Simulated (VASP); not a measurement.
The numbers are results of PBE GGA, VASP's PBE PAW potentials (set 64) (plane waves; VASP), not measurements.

A VASP calculation is set up with these files.

INCAR:
```
! general
SYSTEM   =  Au30Sn
PREC     =  Normal
ENCUT    =  400
LREAL    =  Auto   ! projection in real space or not
LASPH    =  .TRUE.   ! aspherical one-centre terms
ISYM     =  0

! electronic loop
EDIFF    =  1E-5
NELM     =  100   ! most electronic steps
NELMIN   =  4
ALGO     =  Fast   ! Davidson, then RMM-DIIS
LMAXMIX  =  6

! smearing
ISMEAR   =  1
SIGMA    =  0.1

! functional
GGA      =  PE

! ions
IBRION   =  2   ! conjugate gradients
NSW      =  60
ISIF     =  2
EDIFFG   =  -0.03   ! ionic stop

! output
LWAVE    =  .FALSE.
LCHARG   =  .FALSE.
```

**KPOINTS**
```
Automatic mesh
0
Monkhorst-Pack
2 2 2
0 0 0
```

File POSCAR:
```
Au30Sn
1
    8.3105992644     0.0000000000     0.0000000000
    0.0000000000     8.3105992644    -0.0000000000
   -0.0000000000    -0.0000000000     8.3105992644
Au Sn
30 1
Direct
  0.4964000000   0.0000140000  -0.0000310000
  0.7473080000   0.2473680000  -0.0020690000
  0.7494010000  -0.0018520000   0.2469420000
 -0.0011360000  -0.0024500000   0.0027840000
  0.2533160000   0.2466080000   0.0014640000
  0.5005350000   0.5029270000   0.0012270000
  0.7503520000   0.7514880000  -0.0008350000
  0.2514300000   0.0023890000   0.2497480000
  0.7475710000   0.5001550000   0.2532760000
  0.5011000000   0.0026530000   0.5034620000
  0.7476880000   0.2481110000   0.5027460000
  0.7529870000   0.0018990000   0.7488740000
 -0.0002680000   0.5008130000  -0.0000270000
  0.2498380000   0.7495260000   0.0027240000
 -0.0022990000   0.2513800000   0.2514970000
  0.2531260000   0.4966140000   0.2510820000
  0.5010150000   0.7497180000   0.2467140000
 -0.0033930000  -0.0024300000   0.5021660000
  0.2475190000   0.2473440000   0.4989190000
  0.7498860000   0.7514540000   0.5022140000
  0.2482850000   0.0030110000   0.7464920000
  0.4990820000   0.2477910000   0.7488440000
  0.7495890000   0.4999860000   0.7493700000
 -0.0021010000   0.7479160000   0.2480320000
  0.0016840000   0.4993820000   0.5006170000
  0.2499580000   0.7494860000   0.5017260000
  0.0004130000   0.2485490000   0.7534620000
  0.2479770000   0.4973440000   0.7508450000
  0.4999410000   0.7476700000   0.7471270000
  0.0002910000   0.7484510000   0.7470810000
  0.5032390000   0.2522330000   0.2535540000
```

POTCAR, in this order: Au Sn (PBE.64 set). Program: vasp_std.

The resulting files:

File OSZICAR:
```
...
RMM:   4    -0.994872460846E+02    0.16200E-04   -0.27352E-02  1626   0.439E-01    0.209E-01
RMM:   5    -0.994871828168E+02    0.63268E-04   -0.72234E-03  1606   0.228E-01    0.800E-02
RMM:   6    -0.994872526323E+02   -0.69816E-04   -0.16197E-03  1687   0.104E-01    0.256E-02
RMM:   7    -0.994872968695E+02   -0.44237E-04   -0.51219E-04  1851   0.489E-02    0.181E-02
RMM:   8    -0.994872999672E+02   -0.30978E-05   -0.57325E-05  1251   0.155E-02
   3 F= -.99487300E+02 E0= -.99495484E+02  d E =-.185731E+00
       N       E                     dE             d eps       ncg     rms          rms(c)
DAV:   1    -0.994872628821E+02    0.33987E-04   -0.48240E-01  1664   0.131E+00    0.781E-02
RMM:   2    -0.994876706404E+02   -0.40776E-03   -0.42519E-03  1600   0.187E-01    0.358E-02
RMM:   3    -0.994877271815E+02   -0.56541E-04   -0.65760E-04  1629   0.709E-02    0.262E-02
RMM:   4    -0.994877269928E+02    0.18864E-06   -0.12716E-04  1594   0.299E-02    0.135E-02
RMM:   5    -0.994877270215E+02   -0.28664E-07   -0.34148E-05  1077   0.155E-02
   4 F= -.99487727E+02 E0= -.99495883E+02  d E =-.186158E+00
       N       E                     dE             d eps       ncg     rms          rms(c)
DAV:   1    -0.994970261955E+02   -0.92992E-02   -0.11411E+01  1600   0.637E+00    0.380E-01
RMM:   2    -0.995065779085E+02   -0.95517E-02   -0.98806E-02  1600   0.910E-01    0.184E-01
RMM:   3    -0.995078691492E+02   -0.12912E-02   -0.15092E-02  1620   0.344E-01    0.128E-01
RMM:   4    -0.995078589066E+02    0.10243E-04   -0.29881E-03  1605   0.149E-01    0.502E-02
RMM:   5    -0.995079009019E+02   -0.41995E-04   -0.79359E-04  1671   0.756E-02    0.265E-02
RMM:   6    -0.995079123638E+02   -0.11462E-04   -0.19453E-04  1720   0.333E-02    0.918E-03
RMM:   7    -0.995079157086E+02   -0.33447E-05   -0.37743E-05  1163   0.128E-02
   5 F= -.99507916E+02 E0= -.99516031E+02  d E =-.201887E-01
       N       E                     dE             d eps       ncg     rms          rms(c)
DAV:   1    -0.995080818769E+02   -0.16951E-03   -0.59847E+00  1600   0.461E+00    0.276E-01
RMM:   2    -0.995130965066E+02   -0.50146E-02   -0.51898E-02  1600   0.659E-01    0.134E-01
RMM:   3    -0.995137751292E+02   -0.67862E-03   -0.79222E-03  1620   0.249E-01    0.923E-02
RMM:   4    -0.995137690200E+02    0.61092E-05   -0.15575E-03  1604   0.107E-01    0.360E-02
RMM:   5    -0.995137922513E+02   -0.23231E-04   -0.41698E-04  1682   0.545E-02    0.188E-02
RMM:   6    -0.995137978065E+02   -0.55552E-05   -0.95667E-05  1515   0.235E-02
   6 F= -.99513798E+02 E0= -.99521875E+02  d E =-.260708E-01
       N       E                     dE             d eps       ncg     rms          rms(c)
DAV:   1    -0.995139182132E+02   -0.12596E-03   -0.12398E-01  1664   0.663E-01    0.395E-02
RMM:   2    -0.995140225355E+02   -0.10432E-03   -0.10700E-03  1600   0.950E-02    0.197E-02
RMM:   3    -0.995140358948E+02   -0.13359E-04   -0.16200E-04  1611   0.357E-02    0.140E-02
RMM:   4    -0.995140354804E+02    0.41442E-06   -0.33165E-05  1031   0.152E-02
   7 F= -.99514035E+02 E0= -.99522108E+02  d E =-.263085E-01
       N       E                     dE             d eps       ncg     rms          rms(c)
DAV:   1    -0.995158384796E+02   -0.18026E-02   -0.23815E+00  1600   0.291E+00    0.137E-01
RMM:   2    -0.995177595939E+02   -0.19211E-02   -0.19591E-02  1600   0.409E-01    0.693E-02
RMM:   3    -0.995180116945E+02   -0.25210E-03   -0.30155E-03  1626   0.153E-01    0.516E-02
RMM:   4    -0.995179957226E+02    0.15972E-04   -0.56597E-04  1611   0.645E-02    0.260E-02
RMM:   5    -0.995179980427E+02   -0.23202E-05   -0.16552E-04  1596   0.348E-02    0.684E-03
RMM:   6    -0.995180004674E+02   -0.24247E-05   -0.39702E-05  1148   0.157E-02
   8 F= -.99518000E+02 E0= -.99526091E+02  d E =-.396499E-02
       N       E                     dE             d eps       ncg     rms          rms(c)
DAV:   1    -0.995186862316E+02   -0.68819E-03   -0.52300E-01  1632   0.136E+00    0.625E-02
RMM:   2    -0.995191094190E+02   -0.42319E-03   -0.43010E-03  1600   0.192E-01    0.324E-02
RMM:   3    -0.995191647697E+02   -0.55351E-04   -0.66460E-04  1631   0.717E-02    0.249E-02
RMM:   4    -0.995191601243E+02    0.46455E-05   -0.12167E-04  1593   0.295E-02    0.128E-02
RMM:   5    -0.995191605611E+02   -0.43680E-06   -0.37324E-05  1133   0.161E-02
   9 F= -.99519161E+02 E0= -.99527259E+02  d E =-.512508E-02
       N       E                     dE             d eps       ncg     rms          rms(c)
DAV:   1    -0.995183002982E+02    0.85983E-03   -0.20879E+00  1600   0.273E+00    0.126E-01
RMM:   2    -0.995199898303E+02   -0.16895E-02   -0.17234E-02  1600   0.384E-01    0.641E-02
RMM:   3    -0.995202156607E+02   -0.22583E-03   -0.26766E-03  1627   0.145E-01    0.481E-02
RMM:   4    -0.995202027975E+02    0.12863E-04   -0.50768E-04  1609   0.615E-02    0.248E-02
RMM:   5    -0.995202050981E+02   -0.23006E-05   -0.15342E-04  1597   0.334E-02    0.636E-03
RMM:   6    -0.995202072236E+02   -0.21255E-05   -0.36632E-05  1123   0.151E-02
  10 F= -.99520207E+02 E0= -.99528318E+02  d E =-.617174E-02
       N       E                     dE             d eps       ncg     rms          rms(c)
DAV:   1    -0.995201947684E+02    0.10330E-04   -0.30643E+00  1616   0.330E+00    0.110E-01
RMM:   2    -0.995226589838E+02   -0.24642E-02   -0.24932E-02  1600   0.462E-01    0.583E-02
RMM:   3    -0.995230180858E+02   -0.35910E-03   -0.40968E-03  1632   0.177E-01    0.520E-02
RMM:   4    -0.995230187887E+02   -0.70297E-06   -0.87545E-04  1784   0.728E-02    0.400E-02
RMM:   5    -0.995229793200E+02    0.39469E-04   -0.29363E-04  1600   0.397E-02    0.144E-02
RMM:   6    -0.995229838106E+02   -0.44906E-05   -0.40962E-05  1194   0.171E-02
  11 F= -.99522984E+02 E0= -.99531063E+02  d E =-.277659E-02
       N       E                     dE             d eps       ncg     rms          rms(c)
DAV:   1    -0.995232116230E+02   -0.23230E-03   -0.74824E-01  1648   0.163E+00    0.550E-02
RMM:   2    -0.995238189141E+02   -0.60729E-03   -0.61513E-03  1600   0.229E-01    0.289E-02
RMM:   3    -0.995239097109E+02   -0.90797E-04   -0.10178E-03  1634   0.876E-02    0.258E-02
RMM:   4    -0.995239111043E+02   -0.13933E-05   -0.21764E-04  1765   0.358E-02    0.202E-02
RMM:   5    -0.995239013664E+02    0.97378E-05   -0.70157E-05  1583   0.193E-02
  12 F= -.99523901E+02 E0= -.99531964E+02  d E =-.369414E-02
       N       E                     dE             d eps       ncg     rms          rms(c)
DAV:   1    -0.995219413487E+02    0.19698E-02   -0.29950E+00  1600   0.326E+00    0.113E-01
RMM:   2    -0.995243603979E+02   -0.24190E-02   -0.24567E-02  1600   0.458E-01    0.571E-02
RMM:   3    -0.995247245537E+02   -0.36416E-03   -0.40750E-03  1635   0.176E-01    0.493E-02
RMM:   4    -0.995247340535E+02   -0.94998E-05   -0.89017E-04  1809   0.730E-02    0.378E-02
RMM:   5    -0.995246990992E+02    0.34954E-04   -0.24702E-04  1600   0.368E-02    0.127E-02
RMM:   6    -0.995247044741E+02   -0.53749E-05   -0.40837E-05  1194   0.168E-02
  13 F= -.99524704E+02 E0= -.99532734E+02  d E =-.449725E-02
       N       E                     dE             d eps       ncg     rms          rms(c)
DAV:   1    -0.995225128579E+02    0.21862E-02   -0.45276E+00  1600   0.402E+00    0.163E-01
RMM:   2    -0.995260962372E+02   -0.35834E-02   -0.36084E-02  1600   0.559E-01    0.840E-02
RMM:   3    -0.995265660232E+02   -0.46979E-03   -0.56535E-03  1624   0.210E-01    0.690E-02
RMM:   4    -0.995265276943E+02    0.38329E-04   -0.10237E-03  1634   0.858E-02    0.416E-02
RMM:   5    -0.995265072588E+02    0.20436E-04   -0.36082E-04  1600   0.490E-02    0.116E-02
RMM:   6    -0.995265104494E+02   -0.31907E-05   -0.56576E-05  1381   0.204E-02
  14 F= -.99526510E+02 E0= -.99534478E+02  d E =-.180598E-02
```

### OUTCAR
```
------------------------ aborting loop because EDIFF is reached ----------------------------------------
  FORCE on cell =-STRESS in cart. coord.  units (eV):
  Direction    XX          YY          ZZ          XY          YZ          ZX
  --------------------------------------------------------------------------------------
  Total        2.3214046      3.6768377      3.5965998      0.0133134      0.9640735      0.0049664
  in kB        6.4798418     10.2633235     10.0393518      0.0371624      2.6910620      0.0138629
  external PRESSURE =       8.9275057 kB  Pullay stress =       0.0000000 kB
  volume of cell :      573.98
      direct lattice vectors                 reciprocal lattice vectors
     8.310599264  0.000000000  0.000000000     0.120328266  0.000000000  0.000000000
     0.000000000  8.310599264  0.000000000     0.000000000  0.120328266  0.000000000
     0.000000000  0.000000000  8.310599264     0.000000000  0.000000000  0.120328266
 POSITION                                       TOTAL-FORCE (eV/Angst)
 -----------------------------------------------------------------------------------
      4.15282      0.04657      0.04950         0.000936     -0.008780     -0.006794
      6.22842      2.08322      8.28861         0.004413      0.000417     -0.002100
      6.23052      8.28097      2.08577         0.005665     -0.001625      0.002666
      8.30703      0.00533      0.00909         0.003427     -0.007863      0.008637
      2.07666      2.08336      8.28762        -0.006693      0.001184      0.010023
      4.15237      4.16713      8.25821        -0.001025      0.004974      0.015903
      6.22486      6.21975      0.00138         0.000272      0.006875     -0.011084
      2.07566      8.27972      2.08515        -0.009203      0.008200      0.010194
      6.19480      4.16931      2.12062         0.009691      0.000924     -0.001877
      4.15329      8.25585      4.17537         0.000056      0.013084     -0.004414
      6.20226      2.11392      4.17370         0.000205     -0.008267      0.003405
      6.22347      8.30332      6.22807         0.006310     -0.001425      0.000226
      8.30780      4.12963      0.00722         0.000945      0.020136     -0.008871
      2.08248      6.21896      8.30964        -0.002283      0.002251     -0.007658
      8.30916      2.07196      2.07962        -0.001397     -0.001006      0.001273
      2.11152      4.16903      2.12166        -0.006915     -0.014067     -0.004159
      4.15249      6.18380      2.11309         0.005638     -0.001114     -0.004810
      8.30704      8.30911      4.13951         0.000757     -0.020599      0.011217
      2.10511      2.11060      4.17537        -0.008316     -0.002221     -0.011118
      6.19506      6.18342      4.15460        -0.005320     -0.000208      0.002044
      2.08047      8.30324      6.22921        -0.000517     -0.004948     -0.005371
      4.15354      2.10624      6.18551        -0.001526     -0.000596     -0.000251
      6.19267      4.14940      6.18970         0.000190      0.003339     -0.008918
      0.00001      6.21081      2.07147        -0.007190     -0.004313     -0.000847
      8.30652      4.14411      4.15035         0.007545      0.007844      0.008572
      2.11228      6.18205      4.15465        -0.002755      0.002948      0.005889
      8.30781      2.06381      6.21824        -0.000251      0.002718      0.001813
      2.10953      4.14763      6.18723         0.005793      0.006633      0.002266
      4.15235      6.20580      6.20958        -0.000552     -0.003731      0.005141
      8.30835      6.21752      6.22559         0.003358     -0.005544     -0.004685
      4.15274      2.19981      2.21230        -0.001257      0.004781     -0.006310
 -----------------------------------------------------------------------------------
    total drift:                               -0.006538      0.040880      0.021480
  FREE ENERGIE OF THE ION-ELECTRON SYSTEM (eV)
  ---------------------------------------------------
  free  energy   TOTEN  =       -99.5265104494 eV

  energy  without entropy=      -99.5504141966  energy(sigma->0) =      -99.53447837

 reached required accuracy - stopping structural energy minimisation
```
(Selected blocks of OUTCAR.)

File CONTCAR:
```
Au30Sn
   1.00000000000000
     8.3105992644000004    0.0000000000000000    0.0000000000000000
     0.0000000000000000    8.3105992644000004    0.0000000000000000
     0.0000000000000000    0.0000000000000000    8.3105992644000004
  Au              Sn
    30     1
Direct
     0.4997018837513975    0.0056033595514196    0.0059563450165166
     0.7494551238235823    0.2506703355481438    0.9973546246842092
     0.7497077170820379    0.9964344099205740    0.2509773260312508
     0.9995704488754136    0.0006419097978839    0.0010932665664117
     0.2498808982467227    0.2506876085513782    0.9972353821265169
     0.4996472138066392    0.5014231706354761    0.9936958897769363
     0.7490264038835553    0.7484122290783457    0.0001664702311976
     0.2497604528439250    0.9962842662310882    0.2509021577545138
     0.7454092478115183    0.5016853933591977    0.2551706483757618
     0.4997576990371767    0.9934124514807844    0.5024155238593685
     0.7463070295372823    0.2543639865058532    0.5022137519718719
     0.7488594949467835    0.9991235938350849    0.7494124314656164
     0.9996627492685091    0.4969114529282679    0.0008691859261210
     0.2505810961561976    0.7483161980976034    0.9998842489751338
     0.9998273307909199    0.2493148327383671    0.2502364812010504
     0.2540757420967852    0.5016526566923866    0.2552955658720868
     0.4996623537189325    0.7440860727459113    0.2542650552511627
     0.9995719556459167    0.9998205391458299    0.4981002176943548
     0.2533042109458578    0.2539650341970470    0.5024153773000370
     0.7454405909540420    0.7440399673249526    0.4999162063439517
     0.2503393674267789    0.9991144678750477    0.7495501431847938
     0.4997879228279186    0.2534404756260834    0.7442915297818307
     0.7451535299998435    0.4992906983492857    0.7447960284219979
     0.0000011425195718    0.7473361504723126    0.2492558744516963
     0.9995088119188643    0.4986538789746867    0.4994042157304973
     0.2541667602047672    0.7438750592416663    0.4999222719410067
     0.9996640021938067    0.2483350733964668    0.7482295462639089
     0.2538357499799312    0.4990768281598293    0.7444981423054122
     0.4996450885064007    0.7467330119341263    0.7471873960224610
     0.9997296787647056    0.7481429819378131    0.7491139075726591
     0.4996923024341985    0.2646999056670957    0.2662017878996532
```

The cell is a supercell with a defect, built from Au (fcc): Sn on a Au site next to a Au vacancy, which is one end of the path for Sn hopping into that vacancy. The run is not spin-polarised, so no state with unpaired spins was tried.
